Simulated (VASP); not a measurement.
# Al16HO23 (a cell with a defect) in VASP: single point with HSE06

Aim: the single point of Al16HO23 (a cell with a defect) with HSE06.

Program: VASP 6.6.1. These are calculated values, not measurements. Logs are shortened: lines on timing, memory, paths and dates and some standing lists are left out, and cuts for length are marked.

## (1) The cell of the first run

The cell holds a defect, 40 atoms: a = 5.139 Å, b = 10.279 Å, c = 10.279 Å, α = 55.35°, β = 55.35°, γ = 55.35°.

## (2) Single point, HSE06

Contents of POSCAR:

```
Al16HO23
1.0
    2.3869660000      1.3781150000      4.3378590000
   -4.7739310000      2.7562300000      8.6757180000
    0.0000000000     -5.5124610000      8.6757180000
Al O H
16 23 1
Direct
    0.8559790000      0.4224420000      0.9285240000
    0.8456240000      0.9244540000      0.4271070000
    0.3290780000      0.6843010000      0.6814970000
    0.6379690000      0.8223910000      0.8271780000
    0.8451510000      0.9243940000      0.9283330000
    0.3489570000      0.1706960000      0.1798140000
    0.1455670000      0.0688870000      0.0768180000
    0.6427460000      0.3198030000      0.3243190000
    0.8607390000      0.4196790000      0.4168900000
    0.3513080000      0.1726290000      0.6774930000
    0.3489270000      0.6727260000      0.1777400000
    0.1429340000      0.0728890000      0.5757580000
    0.1466010000      0.5718840000      0.0722760000
    0.6524650000      0.3147500000      0.8354360000
    0.6429360000      0.8193420000      0.3256570000
    0.1228350000      0.5761510000      0.5720860000
    0.5522630000      0.9684420000      0.6267870000
    0.7332000000      0.7173000000      0.5314220000
    0.2449720000      0.7738350000      0.9736250000
    0.9539320000      0.6190930000      0.7758040000
    0.4458660000      0.5249750000      0.8709180000
    0.9421240000      0.1210640000      0.2797940000
    0.7474840000      0.2194190000      0.0312870000
    0.4383070000      0.0234510000      0.3784990000
    0.9393370000      0.1242720000      0.7792600000
    0.9400750000      0.6198360000      0.2815700000
    0.7455820000      0.2218550000      0.5289520000
    0.7468890000      0.7184930000      0.0282640000
    0.0429010000      0.8771150000      0.7246560000
    0.5516430000      0.4696440000      0.1257640000
    0.2440920000      0.2758930000      0.4735020000
    0.0533360000      0.3724630000      0.2203840000
    0.5517270000      0.9683770000      0.1276600000
    0.4374060000      0.0251210000      0.8775810000
    0.4412340000      0.5238760000      0.3795220000
    0.0571260000      0.3732420000      0.7217390000
    0.0511270000      0.8698860000      0.2267000000
    0.2520430000      0.2745430000      0.9721280000
    0.2484920000      0.7666150000      0.4783200000
    0.5730460000      0.4571640000      0.6274820000
```

Contents of INCAR.step1:

```
  ALGO = Normal
  EDIFF = 1E-5
  ENCUT = 520
  GGA = PE
  GGA_COMPAT = F
  ISIF = 2
  ISMEAR = -1
  ISYM = 0
  LASPH = T
  LCHARG = F
  LREAL = Auto
  LWAVE = T
  NBANDS = 120
  NELECT = 186.0
  NELM = 120
  PREC = Accurate
  SIGMA = 0.05
```

Contents of INCAR.step2:

```
  ALGO = Normal
  EDIFF = 1E-6
  ENCUT = 520
  GGA = PE
  GGA_COMPAT = F
  HFSCREEN = 0.2079
  ISIF = 2
  ISMEAR = -1
  ISTART = 1
  ISYM = 0
  LASPH = T
  LCHARG = F
  LHFCALC = T
  LREAL = Auto
  LWAVE = F
  NBANDS = 120
  NELECT = 186.0
  NELM = 120
  PREC = Accurate
  PRECFOCK = Fast
  SIGMA = 0.05
```

Contents of KPOINTS:

```
Automatic mesh
0
Gamma
  1 1 1
  0.25 0.25 0.25
```

Potentials or basis: VASP PAW PBE potentials, release 64 (Al, O, H).

On the command line:

```sh
$ cat potpaw_PBE.64/Al/POTCAR potpaw_PBE.64/O/POTCAR potpaw_PBE.64/H/POTCAR > POTCAR
$ cp INCAR.step1 INCAR
$ mpirun -np 1 vasp_std > vasp.out
$ cp INCAR.step2 INCAR
$ mpirun -np 1 vasp_std > vasp.out
```

OUTCAR:

```text
EDIFF = 1E-6
   ENCUT = 520
   GGA = PE
   HFSCREEN = 0.2079
   ISIF = 2
   ISMEAR = -1
   ISTART = 1
   ISYM = 0
   LASPH = T
   LHFCALC = T
   LREAL = Auto
   NELECT = 186.0
   NELM = 120
   PREC = Accurate
   PRECFOCK = Fast

 ion  position               nearest neighbor table
   1  0.856  0.422  0.929-  38 1.84  30 1.86  20 1.86  23 1.98  36 1.99  21 2.02  14 2.63   7 2.81
                            13 2.81  16 2.82   8 3.20   4 3.23  14 3.24
   2  0.846  0.924  0.427-  22 1.85  17 1.86  39 1.91  37 1.96  24 1.96  18 2.03  15 2.67  16 2.76
                             7 2.79  12 2.80   8 3.20  15 3.23   4 3.24
   3  0.329  0.684  0.681-  29 1.80  18 1.84  21 1.85  20 1.93  39 1.96   4 2.74  16 2.78  15 2.82
                            14 2.94  12 3.15  13 3.17  16 3.19
   4  0.638  0.822  0.827-  19 1.85  17 1.86  20 1.92  34 1.96  28 1.96  29 1.98   5 2.66   3 2.74
                            10 2.78  11 2.79   5 3.22   1 3.23   2 3.24
   5  0.845  0.924  0.928-  33 1.85  19 1.87  25 1.87  29 1.96  34 1.97  28 1.99   4 2.66   7 2.78
                            13 2.80  12 2.80  14 3.19   4 3.22  15 3.22
   6  0.349  0.171  0.180-  24 1.85  32 1.86  23 1.88  22 1.97  33 1.97  38 1.99   7 2.66  14 2.75
                            15 2.79   8 2.80  12 3.22   7 3.23  13 3.25
   7  0.146  0.069  0.077-  34 1.85  23 1.86  37 1.87  33 1.97  22 1.97  38 2.00   6 2.66   5 2.78
                             2 2.79   1 2.81  11 3.22   6 3.23  10 3.24
   8  0.643  0.320  0.324-  22 1.85  31 1.86  30 1.86  32 1.99  27 1.99  35 2.00   9 2.62  11 2.80
                            10 2.80   6 2.80   9 3.19   1 3.20   2 3.20
   9  0.861  0.420  0.417-  26 1.84  31 1.85  32 1.89  40 1.92  27 1.93  35 1.95   8 2.62  13 2.75
                            12 2.77  16 2.94   8 3.19  15 3.25
  10  0.351  0.173  0.677-  34 1.86  27 1.86  36 1.87  17 1.98  25 1.98  31 1.99  12 2.65   4 2.78
                            14 2.79   8 2.80  12 3.21   7 3.24  16 3.25
  11  0.349  0.673  0.178-  37 1.86  28 1.86  35 1.88  30 1.97  19 1.98  26 1.98  13 2.67   4 2.79
                             8 2.80  15 2.80  16 3.19   7 3.22  13 3.23
  12  0.143  0.073  0.576-  29 1.85  24 1.86  27 1.86  31 1.96  25 1.97  17 1.97  10 2.65   9 2.77
                             2 2.80   5 2.80   3 3.15  10 3.21   6 3.22
  13  0.147  0.572  0.072-  28 1.86  32 1.87  21 1.89  19 1.95  30 1.97  26 2.00  11 2.67   9 2.75
                             5 2.80   1 2.81   3 3.17  11 3.23   6 3.25
  14  0.652  0.315  0.835-  25 1.84  38 1.84  23 1.89  40 1.91  21 1.94  36 1.98   1 2.63   6 2.75
                            10 2.79   3 2.94   5 3.19   1 3.24
  15  0.643  0.819  0.326-  33 1.85  26 1.86  39 1.88  18 1.96  37 1.98  24 1.98   2 2.67   6 2.79
                            11 2.80   3 2.82   5 3.22   2 3.23   9 3.25
  16  0.123  0.576  0.572-  18 1.80  36 1.84  35 1.85  39 1.94  20 1.97   2 2.76   3 2.78   1 2.82
                             9 2.94  11 3.19   3 3.19  10 3.25
  17  0.552  0.968  0.627-   2 1.86   4 1.86  12 1.97  10 1.98
  18  0.733  0.717  0.531-  16 1.80   3 1.84  15 1.96   2 2.03
  19  0.245  0.774  0.974-   4 1.85   5 1.87  13 1.95  11 1.98
  20  0.954  0.619  0.776-   1 1.86   4 1.92   3 1.93  16 1.97
  21  0.446  0.525  0.871-   3 1.85  13 1.89  14 1.94   1 2.02
  22  0.942  0.121  0.280-   2 1.85   8 1.85   6 1.97   7 1.97
[... 15 lines left out ...]
  38  0.252  0.275  0.972-  14 1.84   1 1.84   6 1.99   7 2.00
  39  0.248  0.767  0.478-  15 1.88   2 1.91  16 1.94   3 1.96
  40  0.573  0.457  0.627-  14 1.91   9 1.92

IMPORTANT INFORMATION: All symmetrisations will be switched off!
NOSYMM: (Re-)initialisation of all symmetry stuff for point group C_1.

----------------------------------------------------------------------------------------

                                     Primitive cell

  volume of cell :     342.4667

  direct lattice vectors                    reciprocal lattice vectors
     2.386966000  1.378115000  4.337859000     0.209470957  0.120938114  0.076842820
    -4.773931000  2.756230000  8.675718000    -0.104735479  0.060469070  0.038421418
     0.000000000 -5.512461000  8.675718000     0.000000000 -0.120938127  0.038421407

  length of vectors
     5.139438524 10.278876584 10.278876840     0.253789141  0.126894579  0.126894582

  position of ions in fractional coordinates (direct lattice)
     0.855979000  0.422442000  0.928524000
     0.845624000  0.924454000  0.427107000
     0.329078000  0.684301000  0.681497000
     0.637969000  0.822391000  0.827178000
     0.845151000  0.924394000  0.928333000
     0.348957000  0.170696000  0.179814000
[... 32 lines left out ...]
     0.248492000  0.766615000  0.478320000
     0.573046000  0.457164000  0.627482000

  ion indices of the primitive-cell ions
   primitive index   ion index
                 1           1
                 2           2
                 3           3
                 4           4
                 5           5
                 6           6
[... 32 lines left out ...]
                39          39
                40          40

----------------------------------------------------------------------------------------

 KPOINTS: Automatic mesh

Automatic generation of k-mesh.
 Grid dimensions read from file:
 generate k-points for:    1    1    1

 Generating k-lattice:

  Cartesian coordinates                     Fractional coordinates (reciprocal lattice)
     0.209470957  0.120938114  0.076842820     1.000000000  0.000000000  0.000000000
    -0.104735479  0.060469070  0.038421418     0.000000000  1.000000000  0.000000000
     0.000000000 -0.120938127  0.038421407     0.000000000  0.000000000  1.000000000

  Length of vectors
     0.253789141  0.126894579  0.126894582

  Shift w.r.t. Gamma in fractional coordinates (k-lattice)
     0.250000000  0.250000000  0.250000000

 Subroutine IBZKPT returns following result:
 ===========================================

 Found      1 irreducible k-points:

 Following reciprocal coordinates:
            Coordinates               Weight
  0.250000  0.250000  0.250000      2.000000
   k-points           NKPTS =      1   k-points in BZ     NKDIM =      2   number of bands    NBANDS=    120
   number of dos      NEDOS =    301   number of ions     NIONS =     40
   total plane-waves  NPLWV = 256000
   dimension x,y,z NGX =    40 NGY =   80 NGZ =   80
   dimension x,y,z NGXF=    80 NGYF=  160 NGZF=  160
   ions per type =              16  23   1
   NGX,Y,Z   is equivalent  to a cutoff of  12.94, 12.94, 12.94 a.u.
   NGXF,Y,Z  is equivalent  to a cutoff of  25.88, 25.88, 25.88 a.u.
 SYSTEM =  unknown system
   PREC   = accura    normal or accurate (medium, high low for compatibility)
   ISTART =      1    job   : 0-new  1-cont  2-samecut
   ICHARG =      0    charge: 1-file 2-atom 10-const
   ISPIN  =      1    spin polarized calculation?
   LNONCOLLINEAR =      F non collinear calculations
   LSORBIT =      F    spin-orbit coupling
   LASPH  =      T    aspherical Exc in radial PAW
   ENCUT  =  520.0 eV  38.22 Ry    6.18 a.u.   9.56 19.11 19.11*2*pi/ulx,y,z
   NELM   =    120;   NELMIN=  2; NELMDL=  0     # of ELM steps
   EDIFF  = 0.1E-05   stopping-criterion for ELM
   LREAL  =      T    real-space projection
   EDIFFG = 0.1E-04   stopping-criterion for IOM
   NSW    =      0    number of steps for IOM
   IBRION =     -1    ionic relax: 0-MD 1-quasi-New 2-CG
   NFREE  =      0    steps in history (QN), initial steepest desc. (CG)
   ISIF   =      2    stress and relaxation
   ISYM   =      0    0-nonsym 1-usesym 2-fastsym
   POTIM  = 0.5000    time-step for ionic-motion
   TEBEG  =    0.0;   TEEND  =   0.0 temperature during run
   PSTRESS=    0.0 pullay stress
   NELECT =     186.0000    total number of electrons
   NUPDOWN=      -1.0000    fix difference up-down
   EMIN   =  10.00;   EMAX   =-10.00  energy-range for DOS
   EFERMI =   0.00;   METHOD = LEGACY
   ISMEAR =    -1;   SIGMA  =   0.05  broadening in eV -4-tet -1-fermi 0-gaus
   EFERMI_NEDOS =   21; number of points for ismear=-14 and -15
   IALGO  =     38    algorithm
   IMIX   =      1    mixing-type and parameters
     AMIX     =   0.40;   BMIX     =  1.00
     AMIX_MAG =   1.60;   BMIX_MAG =  1.00
  volume/ion in A,a.u.               =       8.56        57.78
  Fermi-wavevector in a.u.,A,eV,Ry     =   1.335692  2.524092 24.273792  1.784073
  Thomas-Fermi vector in A             =   2.464377
   LORBIT       =      0    0 simple, 1 ext, 2 COOP (PROOUT), +10 PAW based schemes
   GGA     = PE    functional components
   LHFCALC =     T    Hartree Fock is set to
   PRECFOCK=fast      Normal, Fast or Accurate (Low or Medium for compatibility)
   ENCUT4O =  -1.0   cutoff for four orbital integrals eV
   NKREDX  =     1    reduce k-point grid by
   NKREDY  =     1    reduce k-point grid by
   NKREDZ  =     1    reduce k-point grid by
   AEXX    =    0.2500 exact exchange contribution
   HFSCREEN=    0.2079 screening length (either q_TF or 0.3 A-1)
   HFSCREENC=   0.2079 screening length for correlation (either q_TF or 0.3 A-1)
   ENCUTFOCK=  -1.0 apply spherical cutoff to Coloumb kernel
   IVDW    =     0    specifies the selected vdW correction
   LEPSILON=     F    determine dielectric tensor
   LRPA    =     F    only Hartree local field effects (RPA)
 non-spin polarized calculation
  energy-cutoff  :      520.00
  volume of cell :      342.47
 maximum number of plane-waves:      9228
 NGX is ok and might be reduce to    40
  NGX = 20; NGY = 40; NGZ = 40

 number of electron     185.9999992 magnetization

 Free energy of the ion-electron system (eV)
  ---------------------------------------------------
  ext. energy  EPLUGINS =         0.00000000
  ---------------------------------------------------
  free energy    TOTEN  =      -361.64566646 eV

  energy without entropy =     -361.64566646  energy(sigma->0) =     -361.64566646

 E-fermi :   5.7325     XC(G=0):  -9.4588

 val. band max:        4.4786219382   @ k =   0.2500   0.2500   0.2500
 cond. band min:      13.0062327303   @ k =   0.2500   0.2500   0.2500
 fundamental gap:      8.5276107921
 Fermi energy:         5.7324810589

 k-point     1 :       0.2500    0.2500    0.2500
  band No.  band energies     occupation
      1     -15.9018      2.00000
      2     -14.9206      2.00000
      3     -14.8667      2.00000
      4     -14.8113      2.00000
      5     -14.7663      2.00000
      6     -14.7209      2.00000
[... 97 lines left out ...]
    104      16.6104      0.00000
    105      16.6920      0.00000
 [bands above 105 left out]

------------------------ aborting loop because EDIFF is reached ----------------------------------------

  FORCE on cell =-STRESS in cart. coord.  units (eV):
  Direction    XX          YY          ZZ          XY          YZ          ZX
  --------------------------------------------------------------------------------------
  -------------------------------------------------------------------------------------
  Total      -16.0824956    -18.9673735    -17.0350462      0.0227536     -0.7648822      0.3693750
  in kB      -75.2394567    -88.7359095    -79.6958167      0.1064491     -3.5783824      1.7280635
  external PRESSURE =     -81.2237277 kB  Pullay stress =       0.0000000 kB

 VOLUME and BASIS-vectors are now :
 -----------------------------------------------------------------------------
  energy-cutoff  :      520.00
  volume of cell :      342.47
      direct lattice vectors                 reciprocal lattice vectors
     2.386966000  1.378115000  4.337859000     0.209470957  0.120938114  0.076842820
    -4.773931000  2.756230000  8.675718000    -0.104735479  0.060469070  0.038421418
     0.000000000 -5.512461000  8.675718000     0.000000000 -0.120938127  0.038421407

 POSITION                                       TOTAL-FORCE (eV/Angst)
 -----------------------------------------------------------------------------------
      0.02648     -2.77447     15.43372         0.013993     -0.008289      0.003064
     -2.39480      1.35896     15.39396        -0.031079      0.017558     -0.015147
     -2.48131     -1.41713     13.27677        -0.106468      0.000576      0.064097
     -2.40323     -1.41389     17.07862        -0.028410     -0.001578      0.038213
     -2.39565     -1.40484     19.73988         0.004304      0.002824     -0.026981
      0.01806     -0.03984      4.55465        -0.005790     -0.010956     -0.021452
[... 32 lines left out ...]
     -3.06663     -0.18130     11.87863         0.007094     -0.017576     -0.015028
     -0.81463     -1.40920     11.89588         0.048605      0.010054      0.007883
 -----------------------------------------------------------------------------------
    total drift:                               -0.006112      0.008935     -0.018013

  FREE ENERGIE OF THE ION-ELECTRON SYSTEM (eV)
  ---------------------------------------------------
  free  energy   TOTEN  =      -361.6456664630 eV

  energy  without entropy=     -361.6456664629  energy(sigma->0) =     -361.64566646
```

Run time: 16 min. Hardware: 1 thread of AMD EPYC 7R43 (Zen 3), shared host; peak memory 0.71 GiB.

What came out:

```
Free energy   : -361.6457 eV
Largest force : 0.157 eV/Å
```

Forces on the atoms (eV/Å):
```
Al   0.014 -0.008  0.003
Al  -0.031  0.018 -0.015
Al  -0.106  0.001  0.064
Al  -0.028 -0.002  0.038
Al   0.004  0.003 -0.027
Al  -0.006 -0.011 -0.021
Al   0.011  0.001  0.019
Al   0.011  0.003 -0.004
Al   0.071  0.107 -0.090
Al  -0.001  0.001 -0.011
Al  -0.002  0.010 -0.019
Al   0.000 -0.001  0.014
Al  -0.011 -0.003  0.026
Al   0.063 -0.112  0.075
Al   0.010  0.004  0.018
Al  -0.112 -0.003 -0.074
O    0.023  0.007 -0.001
O    0.040 -0.039  0.013
O   -0.003  0.028 -0.001
O    0.030  0.006  0.005
O   -0.019  0.018 -0.049
O   -0.020 -0.032 -0.008
O    0.009  0.012 -0.028
O   -0.021  0.008  0.005
O   -0.028 -0.023  0.024
O   -0.003 -0.048 -0.011
O    0.001 -0.009  0.021
O    0.010 -0.019 -0.009
O    0.052  0.023 -0.011
O    0.028  0.004  0.000
O   -0.020  0.029 -0.008
O    0.007 -0.006  0.026
O    0.022 -0.002 -0.001
O   -0.026 -0.005  0.003
O   -0.016 -0.028  0.047
O   -0.005  0.020 -0.021
O    0.014  0.014  0.001
O   -0.018  0.042  0.015
O    0.007 -0.018 -0.015
H    0.049  0.010  0.008
```

Caveat: the k points lie up to 1.23 Å⁻¹ apart; the cell carries a net charge on a neutralising background, which shifts energy and pressure; the cell is charged against a uniform background, so pressure and absolute levels hang on convention; the PAW data sets were made with another functional, which shifts forces and pressure a little.
